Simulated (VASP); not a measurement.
All values below come from PBEsol GGA, VASP's PBE PAW potentials (set 64) (plane waves; VASP).

A VASP calculation is set up with these files.

INCAR:
```
# general
SYSTEM   =  Ga4As2Sb2
PREC     =  Accurate
ENCUT    =  400   # plane-wave cut-off (eV)
LREAL    =  .False.   # projection in real space or not
LASPH    =  .True.

# electronic loop
EDIFF    =  1E-7
NELM     =  100   # most electronic steps
ALGO     =  Normal   # blocked Davidson
LMAXMIX  =  4   # l cut-off of mixed one-centre charges

# smearing
ISMEAR   =  -5   # tetrahedra, Bloechl

# functional
GGA      =  PS

# ions
ISIF     =  2   # forces and stress, cell fixed

# output
LWAVE    =  .False.
LCHARG   =  .True.
LORBIT   =  11   # lm-projected
NEDOS    =  601   # DOS grid

# other
LEFG     =  .True.
```

POSCAR:
```
Ga4As2Sb2
1
   -0.0000000000     2.9455818161     2.9455818161
    2.9455818161    -0.0000000000     2.9455818161
   11.7839126046    11.7839126046    -0.0015853404
Ga Sb As
4 2 2
Direct
  0.0203499484   0.0203499484   0.9847375387
  0.0010774349   0.0010774349   0.2491919238
  0.9801066008   0.9801066008   0.5149200494
  0.9995049720   0.9995049720   0.7503712710
  0.2585650908   0.2585650908   0.0560761819
  0.2397759568   0.2397759568   0.3201680324
  0.2407072961   0.2407072961   0.5694695279
  0.2599127002   0.2599127002   0.8050654749
```

File KPOINTS:
```
Regular mesh
0
Gamma
 10 10 3
```

POTCAR, in this order: Ga_d Sb As (PBE.64 set). Program: vasp_std.

For a metal the tetrahedron method with Blöchl corrections gives inexact stress and forces. Unless said otherwise, spin-orbit coupling is left out, though it shifts the bands of the heavy elements here.

Question: Estimate the energy per atom (σ→0), band gap (on the k-mesh).

Answer: 
```yaml
energy per atom (σ→0): -4.278 eV/atom
band gap (on the k-mesh): none (metal, semimetal or under 0.01 eV)
```

**OSZICAR**
```
...
DAV:  10    -0.342219907126E+02   -0.19113E-03   -0.12937E-03  8522   0.381E-01    0.490E-02
DAV:  11    -0.342221091589E+02   -0.11845E-03   -0.38793E-04  8249   0.178E-01    0.104E-02
DAV:  12    -0.342221126709E+02   -0.35120E-05   -0.47881E-05  8086   0.113E-01    0.971E-03
DAV:  13    -0.342221143113E+02   -0.16404E-05   -0.12095E-05  9322   0.259E-02    0.535E-03
DAV:  14    -0.342221164744E+02   -0.21631E-05   -0.42537E-06  7163   0.144E-02    0.162E-03
DAV:  15    -0.342221166589E+02   -0.18459E-06   -0.38322E-07  7205   0.803E-03    0.888E-04
DAV:  16    -0.342221167053E+02   -0.46399E-07   -0.11167E-07  4162   0.270E-03
   1 F= -.34222117E+02 E0= -.34222117E+02  d E =0.000000E+00
```

The structure was generated: Ga4As2Sb2 was put into an ordered model structure (R3m), which need not be its known phase. It was relaxed first.
